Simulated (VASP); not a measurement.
# ScPd3 (Pm-3m) in VASP: relaxation of cell and atoms with PBEsol

Aim: the relaxation of cell and atoms of ScPd3 with PBEsol.

Everything below comes from runs of VASP 6.6.1. Logs are shortened: lines on timing, memory, paths and dates and some standing lists are left out, and cuts for length are marked.

## (1) The cell of the first run

Symmetry: Pm-3m, No. 221, cubic system. The conventional cell has a = 3.980 Å, b = 3.980 Å, c = 3.980 Å, α = 90.00°, β = 90.00°, γ = 90.00°. Sc (site symmetry m-3m) has 12 Pd at 2.81 Å within 3.7 Å. Within 3.7 Å of Pd (site symmetry 4/mmm) lie 4 Sc at 2.81 Å and 8 Pd at 2.81 Å.

## (2) Relaxation of cell and atoms, PBEsol

Contents of INCAR:

```
ALGO     = Normal         # electronic algorithm
EDIFF    = 1E-7           # SCF threshold, eV
EDIFFG   = -0.01          # ionic threshold
ENCUT    = 500            # plane-wave cutoff, eV
GGA      = PS             # functional
GGA_COMPAT= F            
IBRION   = 2              # ionic algorithm
ISIF     = 3              # what is computed and relaxed
ISMEAR   = 0              # smearing method
LASPH    = T              # aspherical terms in the spheres
LCHARG   = F              # write CHGCAR
LREAL    = F              # projectors in reciprocal space
LWAVE    = F              # write WAVECAR
NELM     = 120            # most SCF steps
NELMIN   = 4            
NSW      = 60             # ionic steps
PREC     = Accurate       # precision mode
SIGMA    = 0.1            # smearing width, eV
```

Contents of KPOINTS:

```
k-points
0
Gamma
  5 5 5
```

Contents of POSCAR:

```
ScPd3
1.0
    3.9800000000      0.0000000000      0.0000000000
    0.0000000000      3.9800000000      0.0000000000
    0.0000000000      0.0000000000      3.9800000000
Sc Pd
1 3
Direct
    0.0000000000      0.0000000000      0.0000000000
    0.0000000000      0.5000000000      0.5000000000
    0.5000000000      0.0000000000      0.5000000000
    0.5000000000      0.5000000000      0.0000000000
```

Potentials or basis: VASP PAW PBE potentials, release 64 (Sc_sv, Pd).

The run is started by

```
$ cat potpaw_PBE.64/Sc_sv/POTCAR potpaw_PBE.64/Pd/POTCAR > POTCAR
$ mpirun -np 1 vasp_std > vasp.out
```

OUTCAR:

```text
EDIFF = 1E-7
   EDIFFG = -0.01
   ENCUT = 500
   GGA = PS
   IBRION = 2
   ISIF = 3
   ISMEAR = 0
   LASPH = T
   LREAL = F
   NELM = 120
   NELMIN = 4
   NSW = 60
   PREC = Accurate

 ion  position               nearest neighbor table
   1  0.000  0.000  0.000-   2 2.81   3 2.81   4 2.81   2 2.81   3 2.81   2 2.81   4 2.81   2 2.81
                             3 2.81   4 2.81   3 2.81   4 2.81
   2  0.000  0.500  0.500-   1 2.81   3 2.81   4 2.81   1 2.81   4 2.81   1 2.81   3 2.81   1 2.81
                             3 2.81   4 2.81   4 2.81   3 2.81
   3  0.500  0.000  0.500-   1 2.81   2 2.81   4 2.81   1 2.81   4 2.81   2 2.81   4 2.81   4 2.81
                             1 2.81   2 2.81   1 2.81   2 2.81
   4  0.500  0.500  0.000-   1 2.81   2 2.81   3 2.81   2 2.81   3 2.81   1 2.81   3 2.81   3 2.81
                             1 2.81   2 2.81   2 2.81   1 2.81

  LATTYP: Found a simple cubic cell.
 ALAT       =     3.9800000000

  Lattice vectors:

 A1 = (   3.9800000000,   0.0000000000,   0.0000000000)
 A2 = (   0.0000000000,   3.9800000000,   0.0000000000)
 A3 = (   0.0000000000,   0.0000000000,   3.9800000000)

Analysis of symmetry for initial positions (statically):
=====================================================================
 Subroutine PRICEL returns:
 Original cell was already a primitive cell.

 Routine SETGRP: Setting up the symmetry group for a
 simple cubic supercell.

 Subroutine GETGRP returns: Found 48 space group operations
 (whereof 48 operations were pure point group operations)
 out of a pool of 48 trial point group operations.

The static configuration has the point symmetry O_h .

Analysis of symmetry for dynamics (positions and initial velocities):
=====================================================================
 Subroutine PRICEL returns:
 Original cell was already a primitive cell.

 Routine SETGRP: Setting up the symmetry group for a
 simple cubic supercell.

 Subroutine GETGRP returns: Found 48 space group operations
 (whereof 48 operations were pure point group operations)
 out of a pool of 48 trial point group operations.

The dynamic configuration has the point symmetry O_h .

 Subroutine INISYM returns: Found 48 space group operations
 (whereof 48 operations are pure point group operations),
 and found     1 'primitive' translations

----------------------------------------------------------------------------------------

                                     Primitive cell

  volume of cell :      63.0448

  direct lattice vectors                    reciprocal lattice vectors
     3.980000000  0.000000000  0.000000000     0.251256281  0.000000000  0.000000000
     0.000000000  3.980000000  0.000000000     0.000000000  0.251256281  0.000000000
     0.000000000  0.000000000  3.980000000     0.000000000  0.000000000  0.251256281

  length of vectors
     3.980000000  3.980000000  3.980000000     0.251256281  0.251256281  0.251256281

  position of ions in fractional coordinates (direct lattice)
     0.000000000  0.000000000  0.000000000
     0.000000000  0.500000000  0.500000000
     0.500000000  0.000000000  0.500000000
     0.500000000  0.500000000  0.000000000

  ion indices of the primitive-cell ions
   primitive index   ion index
                 1           1
                 2           2
                 3           3
                 4           4

----------------------------------------------------------------------------------------

 KPOINTS: k-points

Automatic generation of k-mesh.
 Grid dimensions read from file:
 generate k-points for:    5    5    5

 Generating k-lattice:

  Cartesian coordinates                     Fractional coordinates (reciprocal lattice)
     0.050251256  0.000000000  0.000000000     0.200000000  0.000000000  0.000000000
     0.000000000  0.050251256  0.000000000     0.000000000  0.200000000  0.000000000
     0.000000000  0.000000000  0.050251256     0.000000000  0.000000000  0.200000000

  Length of vectors
     0.050251256  0.050251256  0.050251256

  Shift w.r.t. Gamma in fractional coordinates (k-lattice)
     0.000000000  0.000000000  0.000000000

 Subroutine IBZKPT returns following result:
 ===========================================

 Found     10 irreducible k-points:

 Following reciprocal coordinates:
            Coordinates               Weight
  0.000000  0.000000  0.000000      1.000000
  0.200000  0.000000  0.000000      6.000000
  0.400000  0.000000  0.000000      6.000000
  0.200000  0.200000  0.000000     12.000000
  0.400000  0.200000  0.000000     24.000000
  0.400000  0.400000  0.000000     12.000000
  0.200000  0.200000  0.200000      8.000000
  0.400000  0.200000  0.200000     24.000000
  0.400000  0.400000  0.200000     24.000000
  0.400000  0.400000  0.400000      8.000000
   k-points           NKPTS =     10   k-points in BZ     NKDIM =     10   number of bands    NBANDS=     24
   number of dos      NEDOS =    301   number of ions     NIONS =      4
   total plane-waves  NPLWV =  27000
   dimension x,y,z NGX =    30 NGY =   30 NGZ =   30
   dimension x,y,z NGXF=    60 NGYF=   60 NGZF=   60
   ions per type =               1   3
   NGX,Y,Z   is equivalent  to a cutoff of  12.53, 12.53, 12.53 a.u.
   NGXF,Y,Z  is equivalent  to a cutoff of  25.06, 25.06, 25.06 a.u.
 SYSTEM =  unknown system
   PREC   = accura    normal or accurate (medium, high low for compatibility)
   ISTART =      0    job   : 0-new  1-cont  2-samecut
   ICHARG =      2    charge: 1-file 2-atom 10-const
   ISPIN  =      1    spin polarized calculation?
   LNONCOLLINEAR =      F non collinear calculations
   LSORBIT =      F    spin-orbit coupling
   LASPH  =      T    aspherical Exc in radial PAW
   ENCUT  =  500.0 eV  36.75 Ry    6.06 a.u.   7.26  7.26  7.26*2*pi/ulx,y,z
   NELM   =    120;   NELMIN=  4; NELMDL= -5     # of ELM steps
   EDIFF  = 0.1E-06   stopping-criterion for ELM
   LREAL  =      F    real-space projection
   EDIFFG = -.1E-01   stopping-criterion for IOM
   NSW    =     60    number of steps for IOM
   IBRION =      2    ionic relax: 0-MD 1-quasi-New 2-CG
   NFREE  =      1    steps in history (QN), initial steepest desc. (CG)
   ISIF   =      3    stress and relaxation
   ISYM   =      2    0-nonsym 1-usesym 2-fastsym
   POTIM  = 0.5000    time-step for ionic-motion
   TEBEG  =    0.0;   TEEND  =   0.0 temperature during run
   PSTRESS=    0.0 pullay stress
   NELECT =      41.0000    total number of electrons
   NUPDOWN=      -1.0000    fix difference up-down
   EMIN   =  10.00;   EMAX   =-10.00  energy-range for DOS
   EFERMI =   0.00;   METHOD = LEGACY
   ISMEAR =     0;   SIGMA  =   0.10  broadening in eV -4-tet -1-fermi 0-gaus
   EFERMI_NEDOS =   21; number of points for ismear=-14 and -15
   IALGO  =     38    algorithm
   IMIX   =      4    mixing-type and parameters
     AMIX     =   0.40;   BMIX     =  1.00
     AMIX_MAG =   1.60;   BMIX_MAG =  1.00
  volume/ion in A,a.u.               =      15.76       106.36
  Fermi-wavevector in a.u.,A,eV,Ry     =   1.418360  2.680311 27.371441  2.011744
  Thomas-Fermi vector in A             =   2.539493
   LORBIT       =      0    0 simple, 1 ext, 2 COOP (PROOUT), +10 PAW based schemes
   GGA     = PS    functional components
   LHFCALC =     F    Hartree Fock is set to
   AEXX    =    0.0000 exact exchange contribution
   IVDW    =     0    specifies the selected vdW correction
   LEPSILON=     F    determine dielectric tensor
   LRPA    =     F    only Hartree local field effects (RPA)
 conjugate gradient relaxation of ions
 non-spin polarized calculation
 Gauss-broadening in eV      SIGMA  =   0.10
  energy-cutoff  :      500.00
  volume of cell :       63.04
 maximum number of plane-waves:      1611
 NGX is ok and might be reduce to    30
   NGX = 15   NGY = 15   NGZ = 15

--------------------------------------- Ionic step        1  -------------------------------------------

 number of electron      40.9999987 magnetization

 Free energy of the ion-electron system (eV)
  ---------------------------------------------------
  ext. energy  EPLUGINS =         0.00000000
  ---------------------------------------------------
  free energy    TOTEN  =       -27.94676878 eV

  energy without entropy =      -27.92975549  energy(sigma->0) =      -27.93826214

------------------------ aborting loop because EDIFF is reached ----------------------------------------

  FORCE on cell =-STRESS in cart. coord.  units (eV):
  Direction    XX          YY          ZZ          XY          YZ          ZX
  --------------------------------------------------------------------------------------
  -------------------------------------------------------------------------------------
  Total       -1.9218593     -1.9218593     -1.9218593      0.0000000      0.0000000      0.0000000
  in kB      -48.8408201    -48.8408201    -48.8408201      0.0000000      0.0000000      0.0000000
  external PRESSURE =     -48.8408201 kB  Pullay stress =       0.0000000 kB

 VOLUME and BASIS-vectors are now :
 -----------------------------------------------------------------------------
  energy-cutoff  :      500.00
  volume of cell :       63.04
      direct lattice vectors                 reciprocal lattice vectors
     3.980000000  0.000000000  0.000000000     0.251256281  0.000000000  0.000000000
     0.000000000  3.980000000  0.000000000     0.000000000  0.251256281  0.000000000
     0.000000000  0.000000000  3.980000000     0.000000000  0.000000000  0.251256281
[... 39 lines left out ...]
 POSITION                                       TOTAL-FORCE (eV/Angst)
 -----------------------------------------------------------------------------------
      0.00000      0.00000      0.00000        -0.000000     -0.000000      0.000000
      0.00000      1.94387      1.94387         0.000000     -0.000000      0.000000
      1.94387      0.00000      1.94387        -0.000000      0.000000      0.000000
      1.94387      1.94387      0.00000        -0.000000     -0.000000      0.000000
 -----------------------------------------------------------------------------------
    total drift:                                0.000000      0.000000     -0.000000

  FREE ENERGIE OF THE ION-ELECTRON SYSTEM (eV)
  ---------------------------------------------------
  free  energy   TOTEN  =       -27.9260959438 eV

  energy  without entropy=      -27.9113345058  energy(sigma->0) =      -27.91871522

--------------------------------------- Ionic step        3  -------------------------------------------

 number of electron      41.0000014 magnetization

 Free energy of the ion-electron system (eV)
  ---------------------------------------------------
  ext. energy  EPLUGINS =         0.00000000
  ---------------------------------------------------
  free energy    TOTEN  =       -27.97726387 eV

  energy without entropy =      -27.96099915  energy(sigma->0) =      -27.96913151

 E-fermi :   8.5376     XC(G=0): -12.9081

 val. band max:        8.4826829543   @ k =   0.4000   0.4000   0.2000
 cond. band min:       8.5632970144   @ k =   0.2000   0.2000   0.2000
 fundamental gap:      0.0806140600
 Fermi energy:         8.5376288769

 k-point     1 :       0.0000    0.0000    0.0000
  band No.  band energies     occupation
      1     -40.1478      2.00000
      2     -18.8824      2.00000
      3     -18.8824      2.00000
      4     -18.8824      2.00000
      5       1.8045      2.00000
      6       3.5326      2.00000
[... 16 lines left out ...]
     23      12.0403      0.00000
     24      12.0403      0.00000
[... 263 lines left out ...]
 POSITION                                       TOTAL-FORCE (eV/Angst)
 -----------------------------------------------------------------------------------
      0.00000      0.00000      0.00000        -0.000000     -0.000000      0.000000
      0.00000      1.96955      1.96955         0.000000     -0.000000      0.000000
      1.96955      0.00000      1.96955        -0.000000      0.000000      0.000000
      1.96955      1.96955      0.00000        -0.000000     -0.000000      0.000000
 -----------------------------------------------------------------------------------
    total drift:                                0.000000      0.000000     -0.000000

  FREE ENERGIE OF THE ION-ELECTRON SYSTEM (eV)
  ---------------------------------------------------
  free  energy   TOTEN  =       -27.9772638712 eV

  energy  without entropy=      -27.9609991497  energy(sigma->0) =      -27.96913151

 reached required accuracy - stopping structural energy minimisation
```

It took 52 s on 1 thread of Intel Xeon 8481C, shared host; peak memory 0.17 GiB.

Results:

| Property | Result |
| --- | --- |
| Free energy | -27.9773 eV |
| Relaxed volume | 15.28 Å³/atom |
| Relaxed cell | a = 3.939 Å, b = 3.939 Å, c = 3.939 Å, α = 90.00°, β = 90.00°, γ = 90.00° |
| Space group after relaxing (to 0.1 Å) | Pm-3m (No. 221) |
| Energy gained by relaxing | 7.6 meV/atom |
| Ionic steps | 3 |
| Pressure after relaxing | 0.0 GPa |
| Band gap on the k mesh | zero (an odd number of electrons rules out a gap without spin polarisation) |

Step by step:
| step | energy change (eV) | largest force (eV/Å) | pressure (GPa) | volume (Å³) |
| --- | --- | --- | --- | --- |
| 1 | 0.0000 | 0.0000 | -4.88 | 63.04 |
| 2 | 0.0207 | 0.0000 | 7.28 | 58.76 |
| 3 | -0.0305 | 0.0000 | -0.04 | 61.12 |

Final structure:
```cif
data_structure
_symmetry_space_group_name_H-M 'P 1'
_symmetry_Int_Tables_number 1
_cell_length_a 3.9391
_cell_length_b 3.9391
_cell_length_c 3.9391
_cell_angle_alpha 90.000
_cell_angle_beta 90.000
_cell_angle_gamma 90.000
_cell_volume 61.12
loop_
_atom_site_label
_atom_site_type_symbol
_atom_site_fract_x
_atom_site_fract_y
_atom_site_fract_z
_atom_site_occupancy
Sc1 Sc 0.00000 0.00000 0.00000 1
Pd1 Pd 0.00000 0.50000 0.50000 1
Pd2 Pd 0.50000 0.00000 0.50000 1
Pd3 Pd 0.50000 0.50000 0.00000 1
```

Levels at points of the mesh, in eV from the Fermi level:
```csv
k point,band 18,band 19,band 20,band 21,band 22,band 23
"(0.00, 0.00, 0.00)",0.25,0.25,0.25,3.27,3.27,3.50
```

Caveat: the PAW data sets were made with another functional, which shifts forces and pressure a little.

The gap in the log of VASP goes by the Fermi energy; the results here count the filled bands.